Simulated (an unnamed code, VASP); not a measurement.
# Cross-check of PtS2 between VASP and the unnamed code, part 2 of 2

Aim: how closely do two programs agree when they are given the same cell, functional and k mesh? The structure shown is the start of the unnamed-code relaxation below; VASP solves that cell, so the two are compared at the walk's first step.

VASP 6.6.1 and the unnamed code.

So far. Step 3 (VASP: single point, PBE, start cell, pair 1): The run ends at a pressure of -0.46 GPa, with forces up to 0.19 eV/Å.

## (7) VASP: single point, PBE, start cell, pair 2

Level of this step: PBE; plane waves and PAW (Pt, S) (VASP).

The same cell, functional, mesh and smearing now go to VASP, with its own data sets.

File INCAR:

```
SYSTEM = PtS2
PREC = Accurate
ENCUT = 400
EDIFF = 1E-06
NELM = 120
ISMEAR = 1
SIGMA = 0.2
LREAL = .FALSE.
ALGO = Normal
GGA = PE
NBANDS = 17
LASPH = .TRUE.
LORBIT = 11
LWAVE = .FALSE.
LCHARG = .FALSE.
ISIF = 2
LDIPOL = .TRUE.
IDIPOL = 3
DIPOL = 0.5 0.5 0.333
LVHAR = .TRUE.
GGA_COMPAT = .FALSE.
NELMDL = -8
KPAR = 2
```

File POSCAR:

```
PtS2
1.0
    3.5549436484      0.0000000000      0.0000000000
   -1.7774718242      3.0183054005      0.0000000000
    0.0000000000      0.0000000000     30.0000000000
Pt S
1 2
Direct
    0.3174968643      0.6349937285      0.3333333333
    0.6745848846      0.3491697692      0.3793099333
    0.6745848846      0.3491697692      0.2873567333
```

File KPOINTS:

```
Automatic mesh
0
Gamma
15 15 1
0 0 0
```

Potentials, in the order of the species: Pt and S (PBE family, release 64).

Started as:

```
mpirun -np 2 vasp_std
```

Numbers of over 12 decimals in the logs are rounded to 6 here.

The program printed:

```text
[... set-up lines as in an earlier step ...]
 entering main loop
       N       E                     dE             d eps       ncg     rms          rms(c)
DAV:   1     0.164501358539E+03    0.16450E+03   -0.61756E+03  2176   0.743E+02
DAV:   2     0.407236669374E+01   -0.16043E+03   -0.15305E+03  3671   0.156E+02
DAV:   3    -0.143703699587E+02   -0.18443E+02   -0.18186E+02  2680   0.673E+01
DAV:   4    -0.147312746582E+02   -0.36090E+00   -0.35973E+00  3021   0.112E+01
[...]
DAV:  22    -0.136662841929E+02   -0.19144E-05   -0.91712E-08  2305   0.126E-03    0.136E-03
DAV:  23    -0.136662857267E+02   -0.15338E-05   -0.87883E-08  1938   0.780E-04    0.876E-04
DAV:  24    -0.136662860364E+02   -0.30969E-06   -0.12414E-08  2476   0.578E-04
   1 F= -.13666286E+02 E0= -.13665565E+02  d E =-.216250E-02
```

OUTCAR, selected parts (step 7):

```text
  Total       -0.6227438     -0.5333426     -0.5160213      0.0000000      0.0000000      0.0000000
  in kB       -3.0995798     -2.6546039     -2.5683904      0.0000000      0.0000000      0.0000000
  external PRESSURE =      -2.7741914 kB  Pullay stress =       0.0000000 kB

 POSITION                                       TOTAL-FORCE (eV/Angst)
 -----------------------------------------------------------------------------------
      0.00000      1.91661     10.00000        -0.000000     -0.069013     -0.000000
      1.77747      1.05390     11.37930         0.000000      0.034507     -0.177372
      1.77747      1.05390      8.62070         0.000000      0.034507      0.177372
 -----------------------------------------------------------------------------------
    total drift:                               -0.000001      0.000145     -0.000010

  FREE ENERGIE OF THE ION-ELECTRON SYSTEM (eV)
  ---------------------------------------------------
  free  energy   TOTEN  =       -13.6662860364 eV

  energy  without entropy=      -13.6641235340  energy(sigma->0) =      -13.66556520

[... 1 part as in an earlier step ...]

[... 2 further parts left out ...]
[key lines of the parts left out:]
E-fermi :  -3.1698
```

The run ends at a pressure of -0.28 GPa, with forces up to 0.18 eV/Å.

## (8) Differences

What differs besides the data sets and the points named for the pairs above, as far as they apply: the data sets hold 30 valence electrons in the unnamed code (on its PAW soft_1 files) and 22 in VASP. Total energies have different zeros and are not compared.

Forces (eV/Å; atoms numbered as in POSCAR):

| atom | unnamed code x, y, z | VASP x, y, z |
| --- | --- | --- |
| Pt1 | 0.000, -0.056, 0.000 | 0.000, -0.069, 0.000 |
| S2 | 0.000, 0.028, -0.135 | 0.000, 0.035, -0.177 |
| S3 | 0.000, 0.028, 0.135 | 0.000, 0.035, 0.177 |

The forces differ by 21 meV/Å r.m.s., which is 23.5 % of the r.m.s. force of 0.088 eV/Å (both taken over all components). Where the cell holds vacuum, a pressure given here is an average over it and none of the material.

## (9) the unnamed code: relaxation, PBE

The two programs are compared at the cell with which this relaxation starts, whose forces are those of its first step.

The structure compared here is the start of the unnamed-code relaxation; VASP solves that cell, so the two are compared at the walk's first step.

File input.yaml:

```yaml
crystal:
  lattice:
    - [3.485238871, 0.0, 0.0]
    - [-1.7426194355, 3.0786715085, 0.0]
    - [0.0, 0.0, 30.0]
  atoms:
    - { symbol: Pt, position: [0.3437263806, 0.6874527612, 0.3333333333] }
    - { symbol: S, position: [0.661470143, 0.3229402861, 0.3792795588] }
    - { symbol: S, position: [0.661470143, 0.3229402861, 0.2873871078] }
  periodic: [true, true, false]
kpoints:
  mp_grid: { grid: [15, 15, 1] }
hamiltonian:
  xc: pbe
  pseudopotentials: { kind: paw, paw: { folder: soft_1 } }
scf:
  occupations: { method: methfessel_paxton, width: 0.2 }
output:
  forces: true
  stress: true
  eigenvalues: true
relax:
  adjacent_minimum: "off"
  f_tol: 0.001
  max_steps: 60
```

Started as:

```
dft run input.yaml --threads 4 --pin off --max-ram 16384MiB --backend cpu --events-out ev --progress --plain --runs-dir out
```

The program printed:

```text
[...]
Crystal: 3 atoms, lattice volume = 321.897 Å³
Basis set: ecut = 420 eV, 6255 PW (Γ), exchange–correlation on 48×48×432 points (8 copies of the dense FFT grid, shifted against one another)
Bands: 19, of which v1, the nominal top of the filled ones, is band 15 counted from 1 (14 counted from 0)
Symmetry: 4 space group operations
[...]
--- Relaxed structure (6 steps of the walk, 6 accepted, 0 SCFs on fresh bases) ---
  F+E_penalty+E_count = -14328.15417159 eV   max|allowed force component| = 1.203e-4 eV/Å
  cell:  # Å, volume = 321.8972 Å³
    - [3.485238871, 0.0, 0.0]
    - [-1.7426194355, 3.0786715085, 0.0]
    - [0.0, 0.0, 30.0]
  atoms:
    - { symbol: Pt, position: [0.345629, 0.691257, 0.333333] }
    - { symbol: S, position: [0.660519, 0.321038, 0.378897] }
    - { symbol: S, position: [0.660519, 0.321038, 0.287770] }
[key lines of the parts left out:]
SCF converged after 2 iterations
Free energy (F): -14328.154172 eV
Fermi energy:    -5.191169 eV
P = ½ c Tr σ = -0.3733 N/m
```

It took 56 s on 4 threads of Arm Neoverse V1, shared host; peak memory 0.81 GiB.

## (10) VASP: single point, PBE, start cell, pair 3

The same cell, functional, mesh and smearing now go to VASP, with its own data sets.

INCAR is that of step 7.

File POSCAR:

```
PtS2
1.0
    3.4852388710      0.0000000000      0.0000000000
   -1.7426194355      3.0786715085      0.0000000000
    0.0000000000      0.0000000000     30.0000000000
Pt S
1 2
Direct
    0.3437263434      0.6874526867      0.3333333333
    0.6614701337      0.3229402673      0.3792795666
    0.6614701337      0.3229402673      0.2873870999
```

KPOINTS is that of step 7.

Started as:

```
mpirun -np 2 vasp_std
```

The program printed:

```text
[... set-up lines as in an earlier step ...]
 entering main loop
       N       E                     dE             d eps       ncg     rms          rms(c)
DAV:   1     0.164059058648E+03    0.16406E+03   -0.61720E+03  2176   0.744E+02
DAV:   2     0.409492081815E+01   -0.15996E+03   -0.15219E+03  3699   0.155E+02
DAV:   3    -0.143440989708E+02   -0.18439E+02   -0.18264E+02  2705   0.674E+01
DAV:   4    -0.147074889743E+02   -0.36339E+00   -0.36185E+00  2967   0.112E+01
[...]
DAV:  15    -0.136616225590E+02    0.12541E-04   -0.10163E-04  2863   0.732E-02    0.421E-02
DAV:  16    -0.136616176122E+02    0.49468E-05   -0.20913E-05  3042   0.300E-02    0.157E-02
DAV:  17    -0.136616184392E+02   -0.82704E-06   -0.10214E-06  2285   0.559E-03
   1 F= -.13661618E+02 E0= -.13661483E+02  d E =-.406365E-03
```

Parts of OUTCAR (step 10):

```text
  Total       -0.8078969     -0.5778004     -0.4815944      0.0000000      0.0000000      0.0000000
  in kB       -4.0211414     -2.8758834     -2.3970374      0.0000000      0.0000000      0.0000000
  external PRESSURE =      -3.0980207 kB  Pullay stress =       0.0000000 kB

 POSITION                                       TOTAL-FORCE (eV/Angst)
 -----------------------------------------------------------------------------------
      0.00000      2.11644     10.00000         0.000000      0.102764      0.000000
      1.74262      0.99423     11.37839        -0.000000     -0.051382     -0.170503
      1.74262      0.99423      8.62161        -0.000000     -0.051382      0.170503
 -----------------------------------------------------------------------------------
    total drift:                                0.000001      0.000039     -0.000063

  FREE ENERGIE OF THE ION-ELECTRON SYSTEM (eV)
  ---------------------------------------------------
  free  energy   TOTEN  =       -13.6616184392 eV

  energy  without entropy=      -13.6612120739  energy(sigma->0) =      -13.66148298

[... 1 part as in an earlier step ...]

[... 2 further parts left out ...]
[key lines of the parts left out:]
E-fermi :  -3.1243
```

The run ends at a pressure of -0.31 GPa, with forces up to 0.18 eV/Å.

## (11) Differences

What differs besides the data sets and the points named for the pairs above, as far as they apply: the data sets hold 30 valence electrons in the unnamed code (on its PAW soft_1 files) and 22 in VASP. Total energies have different zeros and are not compared.

Forces (eV/Å; atoms numbered as in POSCAR):

| atom | unnamed code x, y, z | VASP x, y, z |
| --- | --- | --- |
| Pt1 | 0.000, 0.094, 0.000 | 0.000, 0.103, 0.000 |
| S2 | 0.000, -0.047, -0.129 | 0.000, -0.051, -0.171 |
| S3 | 0.000, -0.047, 0.129 | 0.000, -0.051, 0.171 |

The forces differ by 20 meV/Å r.m.s., which is 22.0 % of the r.m.s. force of 0.091 eV/Å (both taken over all components). Where the cell holds vacuum, a pressure given here is an average over it and none of the material.

## (12) Outcome

| Property | Result |
| --- | --- |
| r.m.s. force difference (single point, PBE, start cell, pair 1) | 21 meV/Å |
| r.m.s. force difference (single point, PBE, start cell, pair 2) | 21 meV/Å |
| r.m.s. force difference (single point, PBE, start cell, pair 3) | 20 meV/Å |

The r.m.s. force difference is 21 meV/Å (single point, PBE, start cell, pair 1), beyond the 12 meV/Å picked in this series as the mark of a large difference. The data sets hold unlike numbers of valence electrons (30 in the unnamed code and 22 in VASP), so part of the differences may come from the potentials. Single point, PBE, start cell, pair 1, VASP with the data sets Pt_sv_GW and S and a cutoff of 430 eV: r.m.s. force difference goes from 21 to 10 meV/Å. What causes the difference of the single point, PBE, start cell, pair 2 pair stays open here. What causes the difference of the single point, PBE, start cell, pair 3 pair stays open here. 9 further pairs of this series are not shown here. Such differences can come from data sets, numerical settings and the points named under the comparisons, not from the functional's error against experiment.

[Lines on the potential files, build, host, timing and source positions are cut from VASP's logs without a mark.]

[Logs are printed without paths, hosts, clocks, repeated set-up lines and the standing remarks that a program may print on its own settings, such as how far it seeks lower states.]

[Hosts, paths, dates, database ids (printed as entryN), source tags and the programs' standing remarks are cut or masked in the printed files.]

[VASP runs that did not converge can be left out without a line of their own.]
